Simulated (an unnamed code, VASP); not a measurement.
# Cross-check of Zr2CCl2 (Zr2CCl2 MXene bilayer, AB) between VASP and the unnamed code, part 2 of 2

One calculation is typed for both programs; each brings its own data sets. How far apart do they land? Of the first pair: The structure shown is the start of the unnamed-code relaxation below; VASP solves that cell, so the two are compared at the walk's first step.

VASP 6.6.1 and the unnamed code.

So far: The starting structure; the unnamed code: relaxation, PBE with D3(BJ).

## 3. VASP: single point, PBE with D3(BJ), start cell, pair 1

Level of this step: PBE with D3(BJ); plane waves and PAW (Cl, Zr_sv, C) (VASP).

The same cell, functional, mesh and smearing now go to VASP, with its own data sets.

Lines of VASP's logs that name or quote its potential files are left out.

INCAR reads:

```
SYSTEM = Zr2CCl2
PREC = Accurate
ENCUT = 520
EDIFF = 1E-06
NELM = 120
ISMEAR = -1
SIGMA = 0.05
LREAL = .FALSE.
ALGO = Normal
GGA = PE
IVDW = 12
NBANDS = 52
LASPH = .TRUE.
LORBIT = 11
LWAVE = .FALSE.
LCHARG = .FALSE.
ISIF = 2
LDIPOL = .TRUE.
IDIPOL = 3
DIPOL = 0.5 0.5 0.5
LVHAR = .TRUE.
GGA_COMPAT = .FALSE.
NELMDL = -8
KPAR = 2
```

POSCAR reads:

```
Zr2CCl2
1.0
    3.2890000000      0.0000000000      0.0000000000
   -1.6445000000      2.8483580000      0.0000000000
    0.0000000000      0.0000000000     61.7656770000
Cl Zr C
4 4 2
Direct
    0.3333332748      0.6666665496      0.3756131419
    0.6666667252      0.3333334504      0.4749051646
    0.6666667252      0.3333334504      0.5250948516
    0.0000000000      0.0000000000      0.6243868581
    0.6666667252      0.3333334504      0.4042482526
    0.3333332748      0.6666665496      0.4462700376
    0.0000000000      0.0000000000      0.5537299624
    0.6666667252      0.3333334504      0.5957517474
    0.0000000000      0.0000000000      0.4252591451
    0.3333332748      0.6666665496      0.5747408549
```

KPOINTS reads:

```
Automatic mesh
0
Gamma
12 12 1
0 0 0
```

The projector-augmented-wave data sets are Cl, Zr_sv and C (PBE family, release 64).

Command:

```sh
$ mpirun -np 2 vasp_std
```

Numbers of over 12 decimals in the logs are rounded to 6 here.

Log:

```text
[banner, memory and clock lines left out]
running    2 mpi-ranks, on    1 nodes
 distrk:  each k-point on    1 cores,    2 groups
 distr:  one band on    1 cores,    1 groups

 POSCAR found type information on POSCAR ClZrC
 POSCAR found :  3 types and      10 ions
 LDA part: xc-table for (Slater+PW92), standard interpolation
|                                                                             |
|           W    W    AA    RRRRR   N    N  II  N    N   GGGG   !!!           |
|           W    W   A  A   R    R  NN   N  II  NN   N  G    G  !!!           |
|           W    W  A    A  R    R  N N  N  II  N N  N  G       !!!           |
|           W WW W  AAAAAA  RRRRR   N  N N  II  N  N N  G  GGG   !            |
|           WW  WW  A    A  R   R   N   NN  II  N   NN  G    G                |
|           W    W  A    A  R    R  N    N  II  N    N   GGGG   !!!           |
|                                                                             |
|     One of the lattice vectors is very long (>50 A), but AMIN is rather     |
|     large. This can spoil convergence since charge sloshing might occur     |
|     along the long lattice vector. If problems with convergence are         |
|     observed, try to decrease AMIN to a smaller value (e.g. 0.01).          |
|     Note: This warning only applies if the self-consistency cycle is        |
|     used.                                                                   |
|                                                                             |

 POSCAR, INCAR and KPOINTS ok, starting setup
 FFT: planning ... GRIDC
 FFT: planning ... GRID_SOFT
 FFT: planning ... GRID
 WAVECAR not read
 entering main loop
       N       E                     dE             d eps       ncg     rms          rms(c)
DAV:   1     0.871147274975E+03    0.87115E+03   -0.38983E+04  2368   0.132E+03
DAV:   2     0.234356669069E+02   -0.84771E+03   -0.83333E+03  2640   0.356E+02
DAV:   3    -0.782181975288E+02   -0.10165E+03   -0.10024E+03  2616   0.108E+02
DAV:   4    -0.860699699470E+02   -0.78518E+01   -0.78239E+01  3364   0.300E+01
DAV:   5    -0.864964336032E+02   -0.42646E+00   -0.42625E+00  3064   0.531E+00
DAV:   6    -0.865049015310E+02   -0.84679E-02   -0.84667E-02  3008   0.902E-01
DAV:   7    -0.865052325717E+02   -0.33104E-03   -0.33102E-03  2944   0.169E-01
DAV:   8    -0.865052488808E+02   -0.16309E-04   -0.16308E-04  2960   0.362E-02    0.411E+01
DAV:   9    -0.741493692188E+02    0.12356E+02   -0.66873E+01  2252   0.293E+01    0.160E+01
DAV:  10    -0.742314834845E+02   -0.82114E-01   -0.57788E+00  2740   0.889E+00    0.673E+00
DAV:  11    -0.741898384193E+02    0.41645E-01   -0.96173E-01  2624   0.392E+00    0.191E+00
DAV:  12    -0.741794095987E+02    0.10429E-01   -0.63383E-01  2528   0.331E+00    0.113E+00
DAV:  13    -0.741707704373E+02    0.86392E-02   -0.47280E-01  2596   0.279E+00    0.652E-01
DAV:  14    -0.741564709280E+02    0.14300E-01   -0.12855E-01  2688   0.162E+00    0.145E-01
[...]
DAV:  23    -0.741583662978E+02   -0.99947E-04   -0.54989E-06  1892   0.590E-03    0.276E-03
DAV:  24    -0.741583888037E+02   -0.22506E-04   -0.58915E-07  1528   0.287E-03    0.155E-03
DAV:  25    -0.741584014597E+02   -0.12656E-04   -0.27298E-07  1424   0.147E-03    0.962E-04
DAV:  26    -0.741584256067E+02   -0.24147E-04   -0.45066E-07  1452   0.165E-03    0.862E-04
DAV:  27    -0.741584319322E+02   -0.63255E-05   -0.10271E-07  1428   0.881E-04    0.506E-04
DAV:  28    -0.741584362669E+02   -0.43347E-05   -0.75593E-08  1384   0.684E-04    0.264E-04
DAV:  29    -0.741584373092E+02   -0.10423E-05   -0.11994E-08  1216   0.406E-04    0.159E-04
DAV:  30    -0.741584381070E+02   -0.79784E-06   -0.47964E-09  1192   0.220E-04
   1 F= -.77442810E+02 E0= -.77429111E+02  d E =-.273973E-01
```

From OUTCAR (step 3):

```text
ion  position               nearest neighbor table
   1  0.333  0.667  0.376-   5 2.59   5 2.59   5 2.60
   2  0.667  0.333  0.475-   6 2.60   6 2.60   6 2.60
   3  0.667  0.333  0.525-   7 2.59   7 2.59   7 2.59
   4  0.000  0.000  0.624-   8 2.59   8 2.59   8 2.59
   5  0.667  0.333  0.404-   9 2.30   9 2.30   9 2.30   1 2.59   1 2.59   1 2.60   6 3.22   6 3.22
                             6 3.22
   6  0.333  0.667  0.446-   9 2.30   9 2.30   9 2.30   2 2.60   2 2.60   2 2.60   5 3.22   5 3.22
                             5 3.22
   7  0.000  0.000  0.554-  10 2.30  10 2.30  10 2.30   3 2.59   3 2.59   3 2.59   8 3.22   8 3.22
                             8 3.22
   8  0.667  0.333  0.596-  10 2.30  10 2.30  10 2.30   4 2.59   4 2.59   4 2.59   7 3.22   7 3.22
                             7 3.22
   9  0.000  0.000  0.425-   6 2.30   5 2.30   6 2.30   5 2.30   5 2.30   6 2.30
  10  0.333  0.667  0.575-   8 2.30   8 2.30   7 2.30   7 2.30   7 2.30   8 2.30

  LATTYP: Found a hexagonal cell.
 ALAT       =     3.2890000000
 C/A-ratio  =    18.7794700517

 Subroutine GETGRP returns: Found 12 space group operations
 (whereof  6 operations were pure point group operations)

The static configuration has the point symmetry C_3v.
 The point group associated with its full space group is D_3d.

 Found     19 irreducible k-points:

   k-points           NKPTS =     19   k-points in BZ     NKDIM =     19   number of bands    NBANDS=     52

   dimension x,y,z NGX =    24 NGY =   24 NGZ =  480
   dimension x,y,z NGXF=    48 NGYF=   48 NGZF=  960

   ENCUT  =  520.0 eV  38.22 Ry    6.18 a.u.   6.12  6.12114.84*2*pi/ulx,y,z

   NELECT =      84.0000    total number of electrons

 k-points in reciprocal lattice and weights: Automatic mesh
   0.00000000  0.00000000  0.00000000       0.007
   0.08333333  0.00000000  0.00000000       0.042
   0.16666667  0.00000000  0.00000000       0.042
   0.25000000  0.00000000  0.00000000       0.042
   0.33333333  0.00000000  0.00000000       0.042
   0.41666667  0.00000000  0.00000000       0.042
   0.50000000  0.00000000  0.00000000       0.021
   0.08333333  0.08333333  0.00000000       0.042
   0.16666667  0.08333333  0.00000000       0.083
[...]
0.33333333  0.25000000  0.00000000       0.083
   0.33333333  0.33333333  0.00000000       0.014

 dipolmoment           0.000000      0.000000     -0.000008 electrons x Angstroem

 average (electrostatic) potential at core
       1 -97.8205       2 -97.8365       3 -97.8365       4 -97.8206       5 -84.2784
       6 -84.2756       7 -84.2757       8 -84.2785       9 -54.6972      10 -54.6974

 E-fermi :  -0.2629

 k-point     1 :       0.0000    0.0000    0.0000
  band No.  band energies     occupation
    ...
     38      -2.6592      2.00000
     39      -2.6280      2.00000
     40      -2.6279      2.00000
     41      -0.6507      1.99914
     42      -0.5010      1.98305
     43       0.0570      0.00332
     44       0.0570      0.00332
     45       0.0617      0.00303
     46       0.0617      0.00303
     47       1.9368      0.00000
    ...

 k-point     2 :       0.0833    0.0000    0.0000
  band No.  band energies     occupation
    ...
     38      -2.9294      2.00000
     39      -2.7306      2.00000
     40      -2.7035      2.00000
     41      -0.5884      1.99703
     42      -0.4639      1.96472
     43      -0.1428      0.16606
     44      -0.0998      0.07385
     45       0.2172      0.00014
     46       0.2236      0.00012
     47       1.6455      0.00000
    ...

 k-point     3 :       0.1667    0.0000    0.0000
  band No.  band energies     occupation
    ...
     38      -3.3918      2.00000
     39      -2.8461      2.00000
     40      -2.8272      2.00000
     41      -0.9943      2.00000
     42      -0.9583      2.00000
     43       0.0177      0.00728
     44       0.1602      0.00042
     45       0.6635      0.00000
     46       0.6726      0.00000
     47       1.3817      0.00000
    ...

 Edisp (eV)   -3.28437

  Total       7.72026     7.72026    -0.29247    -0.00000    -0.00000     0.00000
  in kB      21.37652    21.37652    -0.80980    -0.00000    -0.00000     0.00000
  external pressure =       13.98 kB  Pullay stress =        0.00 kB

  energy-cutoff  :      520.00
  volume of cell :      578.64
      direct lattice vectors                 reciprocal lattice vectors
     3.289000000  0.000000000  0.000000000     0.304043782  0.175539732  0.000000000
    -1.644500000  2.848358000  0.000000000     0.000000000  0.351079464  0.000000000
     0.000000000  0.000000000 61.765677000     0.000000000  0.000000000  0.016190222

 POSITION                                       TOTAL-FORCE (eV/Angst)
 -----------------------------------------------------------------------------------
     -0.00000      1.89890     23.20000        -0.000000      0.000000     -0.609589
      1.64450      0.94945     29.33284        -0.000000      0.000000      0.312403
      1.64450      0.94945     32.43284         0.000000     -0.000000     -0.312403
      0.00000      0.00000     38.56568         0.000000      0.000000      0.609589
      1.64450      0.94945     24.96867         0.000000      0.000000      1.599723
     -0.00000      1.89890     27.56417        -0.000000      0.000000     -1.556684
      0.00000      0.00000     34.20151         0.000000     -0.000000      1.556684
      1.64450      0.94945     36.79701         0.000000      0.000000     -1.599723
      0.00000      0.00000     26.26642        -0.000000      0.000000      0.000721
     -0.00000      1.89890     35.49926        -0.000000      0.000000     -0.000721
 -----------------------------------------------------------------------------------
    total drift:                               -0.000000     -0.000785     -0.001303

  FREE ENERGIE OF THE ION-ELECTRON SYSTEM (eV)
  ---------------------------------------------------
  free  energy   TOTEN  =       -77.4428096999 eV

  energy  without entropy=      -77.4154123708  energy(sigma->0) =      -77.42911104

 vacuum level on the upper side and lower side of the slab         3.692         3.692

 total charge
# of ion       s       p       d       tot
------------------------------------------
    1        1.604   3.567   0.000   5.170
    2        1.606   3.568   0.000   5.174
    3        1.606   3.568   0.000   5.174
    4        1.604   3.567   0.000   5.170
    5        2.165   6.015   1.714   9.894
    6        2.165   6.015   1.715   9.895
    7        2.165   6.015   1.715   9.895
    8        2.165   6.015   1.714   9.894
    9        0.878   1.510   0.000   2.388
   10        0.878   1.510   0.000   2.388
--------------------------------------------------
tot         16.836  41.350   6.859  65.045

[... 3 further parts left out ...]
```

## 4. Differences

Known differences besides the potentials themselves: the unnamed code cuts the interaction across the vacuum, VASP repeats the sheet with a dipole correction (LDIPOL); the cutoff is 420 eV in the unnamed code and 520 eV in VASP. Total energies have different zeros and are not compared.

Forces (eV/Å; atoms numbered as in POSCAR):

```
atom       unnamed x, y, z          VASP x, y, z
 Cl1  0.000, 0.000, -0.599  0.000, 0.000, -0.610
 Cl2   0.000, 0.000, 0.301   0.000, 0.000, 0.312
 Cl3  0.000, 0.000, -0.301  0.000, 0.000, -0.312
 Cl4   0.000, 0.000, 0.599   0.000, 0.000, 0.610
 Zr5   0.000, 0.000, 1.606   0.000, 0.000, 1.600
 Zr6  0.000, 0.000, -1.562  0.000, 0.000, -1.557
 Zr7   0.000, 0.000, 1.562   0.000, 0.000, 1.557
 Zr8  0.000, 0.000, -1.606  0.000, 0.000, -1.600
  C9   0.000, 0.000, 0.001   0.000, 0.000, 0.001
 C10  0.000, 0.000, -0.001  0.000, 0.000, -0.001
```

The forces differ by 4.5 meV/Å r.m.s., which is 0.7 % of the r.m.s. force of 0.603 eV/Å (both taken over all components). Where the cell holds vacuum, a pressure given here is an average over it and none of the material.

## 5. The unnamed code: relaxation, PBE with D3(BJ)

This run makes the geometry at which the two programs are then compared.

The structure compared here is the end of the unnamed-code relaxation.

This is the run of step 2 again, met here at its other cell.

## 6. VASP: single point, PBE with D3(BJ), relaxed cell, pair 2

The same cell, functional, mesh and smearing now go to VASP, with its own data sets.

INCAR is that of step 3.

POSCAR reads:

```
Zr2CCl2
1.0
    3.4089361831      0.0000000000      0.0000000000
   -1.7044680915      2.9522253344      0.0000000000
    0.0000000000      0.0000000000     61.7656770306
Cl Zr C
4 4 2
Direct
    0.3333333333      0.6666666667      0.3754036264
    0.6666666667      0.3333333333      0.4720504383
    0.6666666667      0.3333333333      0.5279495617
    0.0000000000      0.0000000000      0.6245963736
    0.6666666667      0.3333333333      0.4043999999
    0.3333333333      0.6666666667      0.4431436405
    0.0000000000      0.0000000000      0.5568563595
    0.6666666667      0.3333333333      0.5956000001
    0.0000000000      0.0000000000      0.4237670507
    0.3333333333      0.6666666667      0.5762329493
```

KPOINTS is that of step 3.

Command:

```sh
$ mpirun -np 2 vasp_std
```

Log:

```text
[banner, memory and clock lines left out]
running    2 mpi-ranks, on    1 nodes
[...]
LDA part: xc-table for (Slater+PW92), standard interpolation
 [... a notice as in an earlier step ...]

 POSCAR, INCAR and KPOINTS ok, starting setup
[...]
entering main loop
       N       E                     dE             d eps       ncg     rms          rms(c)
DAV:   1     0.858764107877E+03    0.85876E+03   -0.38309E+04  2432   0.131E+03
DAV:   2     0.228029094434E+02   -0.83596E+03   -0.82235E+03  2692   0.348E+02
DAV:   3    -0.791620418215E+02   -0.10196E+03   -0.10105E+03  2620   0.108E+02
DAV:   4    -0.868384737656E+02   -0.76764E+01   -0.76586E+01  3340   0.297E+01
[...]
DAV:  27    -0.749486088840E+02   -0.60200E-05   -0.55967E-08  1320   0.880E-04    0.311E-04
DAV:  28    -0.749486109394E+02   -0.20554E-05   -0.25279E-08  1356   0.500E-04    0.197E-04
DAV:  29    -0.749486116396E+02   -0.70023E-06   -0.29578E-10  1112   0.344E-04
   1 F= -.78010703E+02 E0= -.78001534E+02  d E =-.183382E-01
```

Hardware: 2 MPI ranks of Intel Xeon Platinum 8559C (Emerald Rapids), shared host.

From OUTCAR (step 6):

```text
 Edisp (eV)   -3.06209

  Total       0.02253     0.02253     0.05446     0.00000    -0.00000     0.00000
  in kB       0.05807     0.05807     0.14038     0.00000    -0.00000     0.00000
  external pressure =        0.09 kB  Pullay stress =        0.00 kB

 POSITION                                       TOTAL-FORCE (eV/Angst)
 -----------------------------------------------------------------------------------
     -0.00000      1.96815     23.18706        -0.000000     -0.000000     -0.008432
      1.70447      0.98408     29.15651         0.000000     -0.000000      0.008663
      1.70447      0.98408     32.60916         0.000000      0.000000     -0.008663
      0.00000      0.00000     38.57862        -0.000000      0.000000      0.008432
      1.70447      0.98408     24.97804         0.000000     -0.000000     -0.010413
     -0.00000      1.96815     27.37107         0.000000      0.000000      0.009491
      0.00000      0.00000     34.39461        -0.000000     -0.000000     -0.009491
      1.70447      0.98408     36.78764         0.000000      0.000000      0.010413
      0.00000      0.00000     26.17426        -0.000000     -0.000000      0.000706
     -0.00000      1.96815     35.59142         0.000000      0.000000     -0.000706
 -----------------------------------------------------------------------------------
    total drift:                               -0.000000      0.000000      0.000116

  FREE ENERGIE OF THE ION-ELECTRON SYSTEM (eV)
  ---------------------------------------------------
  free  energy   TOTEN  =       -78.0107033131 eV

  energy  without entropy=      -77.9923651412  energy(sigma->0) =      -78.00153423

[... 1 part as in an earlier step ...]

[... 2 further parts left out ...]
[key lines of the parts left out:]
E-fermi :  -0.7835
```

## 7. Differences

The largest component of a force difference here is 10 meV/Å. Where the cell holds vacuum, a pressure given here is an average over it and none of the material.

## 8. What came out

| Property | Result |
| --- | --- |
| r.m.s. force difference (single point, PBE with D3(BJ), start cell, pair 1) | 0.75 % of the r.m.s. force |
| r.m.s. force difference (single point, PBE with D3(BJ), relaxed cell, pair 2) | 4.6 meV/Å |

The r.m.s. force difference is 4.6 meV/Å (single point, PBE with D3(BJ), relaxed cell, pair 2), within the 12 meV/Å picked in this series as the mark of a large difference. Such differences can come from data sets, numerical settings and the points named under the comparisons, not from the functional's error against experiment.

[Lines on the potential files, build, host, timing and source positions are cut from VASP's logs without a mark.]

[Logs are printed without paths, hosts, clocks, repeated set-up lines and the standing remarks that a program may print on its own settings, such as how far it seeks lower states.]

[Hosts, paths, dates, database ids (printed as entryN), source tags and the programs' standing remarks are cut or masked in the printed files.]

[VASP runs that did not converge can be left out without a line of their own.]
